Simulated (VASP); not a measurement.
Input:

```xyz
2
Lattice="4.6627 0.0000 0.0000 0.0000 4.6627 0.0000 0.0000 0.0000 4.6627" Properties=species:S:1:pos:R:3 pbc="T T T"
Cs     0.0000     0.0000     0.0000
I      2.3314     2.3314     2.3314
```

These are PW91 GGA, VASP's PBE PAW potentials (set 64) (plane waves; VASP) values and carry that method's errors. Numerical set-up: 520 eV cut-off, 7×7×7 Γ-centred mesh, tetrahedra with Blöchl corrections, potentials Cs_sv I.

Unless said otherwise, spin-orbit coupling is left out, though it shifts the bands of the heavy elements here.

Q: Tabulate the total density of states (states/eV per cell) against energy (eV; zero at the valence-band maximum or, without a gap, the Fermi level).

A: 
```
E (eV) | DOS (states/eV)
    -9.90 |  0.00
    -9.66 |  0.00
    -9.42 |  0.00
    -9.19 |  0.00
    -9.07 |  0.00
    -8.83 |  0.00
    -8.60 |  0.00
    -8.36 |  0.00
    -8.13 |  0.00
    -7.89 |  0.00
    -7.77 |  0.00
    -7.54 |  0.00
    -7.30 | ############################## 17.7
    -7.06 | ########### 6.35
    -6.83 |  0.00
    -6.59 |  0.00
    -6.47 |  0.00
    -6.24 |  0.00
    -6.00 |  0.00
    -5.77 |  0.00
    -5.53 |  0.00
    -5.29 |  0.00
    -5.18 |  0.00
    -4.94 |  0.00
    -4.70 |  0.00
    -4.47 |  0.00
    -4.23 |  0.00
    -4.00 |  0.00
    -3.88 |  0.00
    -3.64 |  0.00
    -3.41 |  0.00
    -3.17 |  0.00
    -2.93 |  0.00
    -2.70 |  0.00
    -2.58 |  0.00
    -2.34 |  0.00
    -2.11 |  0.00
    -1.87 |  0.00
    -1.64 |  0.00
    -1.40 |  0.02
    -1.28 | # 0.55
    -1.05 | ####### 4.32
    -0.81 | ######### 5.03
    -0.57 | ####### 4.14
    -0.34 | ######### 5.26
    -0.10 | ######## 4.66
     0.02 |  0.19
     0.25 |  0.00
     0.49 |  0.00
     0.72 |  0.00
     0.96 |  0.00
     1.20 |  0.00
     1.31 |  0.00
     1.55 |  0.00
     1.79 |  0.00
     2.02 |  0.00
     2.26 |  0.00
     2.49 |  0.00
     2.61 |  0.00
     2.85 |  0.00
     3.08 |  0.00
     3.32 |  0.00
     3.56 |  0.00
     3.79 |  0.00
     3.91 |  0.01
     4.15 |  0.07
     4.38 | # 0.30
     4.62 | ## 0.99
     4.85 | ### 2.00
     5.09 | ###### 3.66
     5.21 | ######## 4.63
     5.44 | ###### 3.55
     5.68 | ###### 3.29
     5.92 | ### 1.89
     6.15 | ########## 5.65
     6.39 | ##### 3.08
     6.51 | ### 1.64
     6.74 | ##### 2.87
     6.98 | ##### 2.85
     7.21 | ## 1.01
```
Within 2 eV below the valence-band maximum the largest weight inside VASP's projection spheres is I p.

The compound is CsI in the CsCl type structure. It was relaxed first, which changed the volume by +6 %.
